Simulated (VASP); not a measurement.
A convergence study with VASP on TlBr (CsCl type): a few settings are varied, all else stays as given below, so the limit is that of these other settings. The cell's lengths are 1 % over those of the tabulated start and one atom is moved, so it is off equilibrium.

```xyz
2
Lattice="4.0299 0.0000 0.0000 0.0000 4.0299 0.0000 0.0000 0.0000 4.0299" Properties=species:S:1:pos:R:3 pbc="T T T"
Tl     0.0000     0.0000     0.0000
Br     2.0756     2.0149     2.0149
```

These are PBE GGA, VASP's PBE PAW potentials (set 64) (plane waves; VASP) values and carry that method's errors. The last row used: 550 eV cut-off, 5×5×5 Γ-centred mesh, Gaussian smearing of 0.050 eV, potentials Tl_d Br.

| setting | E (eV/atom) | pressure (GPa) | electronic steps |
|---|---|---|---|
| ALGO = Normal, EDIFF = 1E-2 | -2.7720 | 0.41 | 8 |
| ALGO = Normal, EDIFF = 1E-3 | -2.7718 | 0.31 | 9 |
| ALGO = Normal, EDIFF = 1E-4 | -2.7719 | 0.36 | 11 |
| ALGO = Normal, EDIFF = 1E-5 | -2.7719 | 0.36 | 11 |
| ALGO = Normal, EDIFF = 1E-6 | -2.7719 | 0.33 | 13 |
| ALGO = Normal, EDIFF = 1E-7 | -2.7719 | 0.33 | 13 |
| ALGO = Normal, EDIFF = 1E-8 | -2.7719 | 0.33 | 15 |
| ALGO = Normal, EDIFF = 1E-9 | -2.7719 | 0.33 | 17 |
| ALGO = Fast, EDIFF = 1E-2 | -2.7732 | 0.69 | 8 |
| ALGO = Fast, EDIFF = 1E-3 | -2.7719 | 0.40 | 10 |
| ALGO = Fast, EDIFF = 1E-4 | -2.7719 | 0.40 | 10 |
| ALGO = Fast, EDIFF = 1E-5 | -2.7719 | 0.32 | 12 |
| ALGO = Fast, EDIFF = 1E-6 | -2.7719 | 0.33 | 13 |
| ALGO = Fast, EDIFF = 1E-7 | -2.7719 | 0.33 | 14 |
| ALGO = Fast, EDIFF = 1E-8 | -2.7719 | 0.33 | 16 |
| ALGO = Fast, EDIFF = 1E-9 | -2.7719 | 0.33 | 19 |
| ALGO = All, EDIFF = 1E-2 | -2.7718 | 0.23 | 10 |
| ALGO = All, EDIFF = 1E-3 | -2.7719 | 0.36 | 11 |
| ALGO = All, EDIFF = 1E-4 | -2.7719 | 0.33 | 12 |
| ALGO = All, EDIFF = 1E-5 | -2.7719 | 0.33 | 13 |
| ALGO = All, EDIFF = 1E-6 | -2.7719 | 0.34 | 14 |
| ALGO = All, EDIFF = 1E-7 | -2.7719 | 0.33 | 16 |
| ALGO = All, EDIFF = 1E-8 | -2.7719 | 0.33 | 16 |
| ALGO = All, EDIFF = 1E-9 | -2.7719 | 0.33 | 21 |

Left out are rungs that failed or repeat a setting and relaxations that didn't move; long series are thinned to 24 rows.

The compound is TlBr in the CsCl type structure. The cell was not relaxed at this level, it is distorted from the ideal structure.
